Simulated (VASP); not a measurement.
Calculation: LDA (Ceperley-Alder, Perdew-Zunger), VASP's LDA PAW potentials (set 64) (plane waves; VASP 6.6.1).

VASP ran on this input.

File KPOINTS_OPT:
```
k-points along high-symmetry lines
16
Line-mode
Reciprocal
  0.000000   0.000000   0.000000 ! GAMMA
  0.500000   0.000000   0.500000 ! X

  0.500000   0.000000   0.500000 ! X
  0.625000   0.250000   0.625000 ! U

  0.375000   0.375000   0.750000 ! K
  0.000000   0.000000   0.000000 ! GAMMA

  0.000000   0.000000   0.000000 ! GAMMA
  0.500000   0.500000   0.500000 ! L

  0.500000   0.500000   0.500000 ! L
  0.500000   0.250000   0.750000 ! W

  0.500000   0.250000   0.750000 ! W
  0.500000   0.000000   0.500000 ! X
```

POSCAR:
```
SnTe
1
    0.0000000000     3.1173157275     3.1173157275
    3.1173157275     0.0000000000     3.1173157275
    3.1173157275     3.1173157275     0.0000000000
Sn Te
1 1
Direct
  0.0000000000   0.0000000000   0.0000000000
  0.5000000000   0.5000000000   0.5000000000
```

INCAR:
```
ALGO = Normal
EDIFF = 1E-7
ENCUT = 400
ISIF = 2
ISMEAR = 0
LASPH = T
LCHARG = F
LMAXMIX = 4
LORBIT = 11
LREAL = F
LWAVE = T
NELM = 100
PREC = Accurate
SIGMA = 0.05
SYSTEM = SnTe
```

### KPOINTS
```
Automatic mesh
0
Gamma
8 8 8
0 0 0
```

POTCAR, in this order: Sn_d Te (LDA.64 set). Program: vasp_std.

Output of the run:

### OSZICAR
```
       N       E                     dE             d eps       ncg     rms          rms(c)
DAV:   1     0.114741730334E+03    0.11474E+03   -0.85886E+03   812   0.142E+03
DAV:   2     0.128367368568E+01   -0.11346E+03   -0.11188E+03   884   0.346E+02
DAV:   3    -0.861992483772E+01   -0.99036E+01   -0.98659E+01  1058   0.957E+01
DAV:   4    -0.887797554368E+01   -0.25805E+00   -0.25799E+00   926   0.172E+01
DAV:   5    -0.888839875022E+01   -0.10423E-01   -0.10423E-01  1146   0.325E+00    0.514E+00
DAV:   6    -0.883645829282E+01    0.51940E-01   -0.11086E-01  1126   0.274E+00    0.324E+00
DAV:   7    -0.883187829301E+01    0.45800E-02   -0.42461E-02  1014   0.130E+00    0.661E-01
DAV:   8    -0.883087585010E+01    0.10024E-02   -0.71198E-03   962   0.789E-01    0.161E-01
DAV:   9    -0.883090798187E+01   -0.32132E-04   -0.54612E-04  1000   0.239E-01    0.531E-02
DAV:  10    -0.883089127465E+01    0.16707E-04   -0.59151E-05   994   0.771E-02    0.241E-02
DAV:  11    -0.883089176052E+01   -0.48587E-06   -0.25717E-05   982   0.449E-02    0.151E-02
DAV:  12    -0.883089109676E+01    0.66376E-06   -0.30299E-06   926   0.157E-02    0.892E-03
DAV:  13    -0.883089107083E+01    0.25935E-07   -0.24361E-07   874   0.330E-03
   1 F= -.88308911E+01 E0= -.88308887E+01  d E =-.482271E-05
       N       E                     dE             ncg
       N       E                     dE             ncg
       N       E                     dE             ncg
       N       E                     dE             ncg
```

OUTCAR:
```
------------------------ aborting loop because EDIFF is reached ----------------------------------------
  FORCE on cell =-STRESS in cart. coord.  units (eV):
  Direction    XX          YY          ZZ          XY          YZ          ZX
  --------------------------------------------------------------------------------------
  Total        0.0277896      0.0277896      0.0277896      0.0000000      0.0000000     -0.0000000
  in kB        0.7348877      0.7348877      0.7348877      0.0000000      0.0000000     -0.0000000
  external PRESSURE =       0.7348877 kB  Pullay stress =       0.0000000 kB
  volume of cell :       60.59
      direct lattice vectors                 reciprocal lattice vectors
     0.000000000  3.117315727  3.117315727    -0.160394405  0.160394405  0.160394405
     3.117315727  0.000000000  3.117315727     0.160394405 -0.160394405  0.160394405
     3.117315727  3.117315727  0.000000000     0.160394405  0.160394405 -0.160394405
 POSITION                                       TOTAL-FORCE (eV/Angst)
 -----------------------------------------------------------------------------------
      0.00000      0.00000      0.00000        -0.000000      0.000000      0.000000
      3.11732      3.11732      3.11732         0.000000     -0.000000     -0.000000
 -----------------------------------------------------------------------------------
    total drift:                               -0.000000      0.000000      0.000000
  FREE ENERGIE OF THE ION-ELECTRON SYSTEM (eV)
  ---------------------------------------------------
  free  energy   TOTEN  =        -8.8308910708 eV

  energy  without entropy=       -8.8308862481  energy(sigma->0) =       -8.83088866

 total charge

# of ion       s       p       d       tot
------------------------------------------
    1        1.372   0.780   9.987  12.139
    2        1.393   1.974   0.035   3.402
--------------------------------------------------
tot          2.764   2.754  10.022  15.541
```
(Selected blocks of OUTCAR.)

**OUTCAR**
```
 val. band max:        7.0768747770   @ k =   0.5000   0.0000   0.0000

 cond. band min:       7.2893646516   @ k =   0.5000   0.0000   0.0000


 Fermi energy:         7.1831197110

 k-point     1 :       0.0000    0.0000    0.0000
  band No.  band energies     occupation
      1     -14.6660      2.00000
      2     -14.6660      2.00000
      3     -14.6548      2.00000
      4     -14.6548      2.00000
      5     -14.6548      2.00000
      6      -5.9122      2.00000
      7       2.4835      2.00000
      8       4.9379      2.00000
      9       4.9379      2.00000
     10       4.9379      2.00000
     11      10.5008      0.00000
     12      10.5008      0.00000
     13      10.5008      0.00000
     14      11.8683      0.00000

 k-point     2 :       0.1250    0.0000    0.0000
  band No.  band energies     occupation
      1     -14.6667      2.00000
      2     -14.6667      2.00000
      3     -14.6546      2.00000
      4     -14.6538      2.00000
      5     -14.6538      2.00000
      6      -5.7741      2.00000
      7       1.7139      2.00000
      8       4.9623      2.00000
      9       4.9623      2.00000
     10       5.4791      2.00000
     11       9.8052      0.00000
     12       9.8052      0.00000
     13       9.8401      0.00000
     14      11.7825      0.00000

 k-point     3 :       0.2500    0.0000    0.0000
  band No.  band energies     occupation
      1     -14.6689      2.00000
      2     -14.6689      2.00000
      3     -14.6539      2.00000
      4     -14.6511      2.00000
      5     -14.6511      2.00000
      6      -5.3837      2.00000
      7       0.3578      2.00000
      8       5.0509      2.00000
      9       5.0509      2.00000
     10       6.1949      2.00000
     11       8.6785      0.00000
     12       8.6785      0.00000
     13       8.7658      0.00000
     14      12.2173      0.00000

 k-point     4 :       0.3750    0.0000    0.0000
  band No.  band energies     occupation
...
```

Unless said otherwise, spin-orbit coupling is left out, though it shifts the bands of the heavy elements here.

The compound is SnTe in the rock salt structure, which distorts at low temperature. It was relaxed first. The band edges printed above are those of the 8×8×8 mesh alone, and their difference is not the gap of the crystal: on the lines of KPOINTS_OPT the lowest empty level lies at 7.151 eV, at a point a little way from L towards W. That leaves 0.074 eV between the sampled levels, which is no settled gap either: the bands change fast near L, and without spin-orbit coupling they can cross between the sampled points. A much finer sampling around L would be needed to tell.
